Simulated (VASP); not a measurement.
Data:

```xyz
3
Lattice="0.0000 2.8272 2.8272 2.8272 0.0000 2.8272 2.8272 2.8272 0.0000" Properties=species:S:1:pos:R:3 pbc="T T T"
Li     1.4136     1.4136     1.4136
Li     4.2408     4.2408     4.2408
S      0.0000     0.0000     0.0000
```

Calculation: PBEsol GGA, VASP's PBE PAW potentials (set 64) (plane waves; VASP). Settings: 600 eV cut-off, 6×6×6 Γ-centred mesh, Gaussian smearing of 0.050 eV, potentials Li_sv S.

Energy and stress use the plane-wave basis of the starting cell.

Question: The ions, cell shape and volume at an external pressure of 20.0 GPa are relaxed. Give the cell that the relaxation ends in.

Answer: 
```xyz
3
Lattice="0.0000 2.5784 2.5784 2.5784 0.0000 2.5784 2.5784 2.5784 0.0000" Properties=species:S:1:pos:R:3 pbc="T T T"
Li     1.2892     1.2892     1.2892
Li     3.8676     3.8676     3.8676
S      0.0000     0.0000     0.0000
```
Space group Fm-3m (225), at a tolerance of 0.03 Å.

Question: How do energy and volume change from the first to the last step?

Answer: The energy (σ→0) changes by +180.8 meV/atom and the volume by -24.1 %, in 3 ionic steps.

| step | E(σ→0) (eV) | max force (eV/Å) | pressure (GPa) | volume (Å³) |
|---|---|---|---|---|
| 1 | -12.3767 | 0.000 | -0.02 | 45.20 |
| 2 | -11.7939 | 0.000 | 21.10 | 33.97 |
| 3 | -11.8342 | 0.000 | 20.06 | 34.28 |

The compound is Li2S in the antifluorite structure. This run relaxes it under an external pressure of 20 GPa. Symmetry was kept, so distortions that lower it aren't found.
